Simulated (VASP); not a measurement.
# Co3As: single point with PBE

Co3As:

```
CELL_PARAMETERS angstrom
0.00000 3.07477 3.07477
3.07477 0.00000 3.07477
3.07477 3.07477 0.00000
ATOMIC_POSITIONS crystal
Co 0.50000 0.50000 0.50000
Co 0.25000 0.25000 0.25000
Co 0.75000 0.75000 0.75000
As 0.00000 0.00000 0.00000
```

The cell was built by a generator and needn't be a form met in nature.

```yaml
Program: VASP 6.6.1
Task: single point
Functional: PBE
Potentials_or_basis: VASP PAW PBE potentials, release 64 (Co, As)
Cutoff: 520 eV
k_mesh: 6 × 6 × 6
Occupations: gaussian, width 0.1 eV
Spin: collinear spin, typed start
Starting_moments: "[3.0, 3.0, 3.0, 0.0] μB"
```

The pressure is -22.2 GPa, the band gap on the k mesh is none (metal or under the smearing width) and the net moment is 4.63 μB per cell. The site moments are Co +1.72, +1.53; As -0.00 μB and the valence electrons inside the program's atomic spheres are Co 7.91, 7.95; As 2.62.

Levels at points of the mesh, in eV from the Fermi level:
Spin up:
```
           k point  band 16  band 17  band 18  band 19  band 20  band 21
(0.00, 0.00, 0.00)    -1.40    -1.40     1.18     1.18     1.18     4.17
(0.50, 0.00, 0.00)    -1.37    -1.37     0.31     0.93     0.93     3.23
(0.50, 0.50, 0.00)    -1.60    -1.43    -1.29    -1.29     0.81     2.60
```
Spin down:
```tsv
k point	band 10	band 11	band 12	band 13	band 14	band 15	band 16	band 17	band 18	band 19
(0.00, 0.00, 0.00)	-1.30	-0.23	-0.23	-0.23	0.19	0.19	0.50	0.50	1.77	1.77
(0.50, 0.00, 0.00)	-1.21	-0.75	-0.75	-0.01	-0.01	0.31	0.31	0.31	0.78	1.92
(0.50, 0.50, 0.00)	-0.90	-0.90	-0.72	-0.42	-0.38	0.28	0.40	0.40	0.47	0.59
```

It took 50 s on 1 thread of Intel(R) Xeon(R) Platinum 8259CL CPU @ 2.50GHz (Skylake/Cascade Lake), on a shared host, peak memory 0.22 GiB.

Caveat: so large a pressure means that the cell lies far from this level's equilibrium, or that cutoff or potentials fall short.
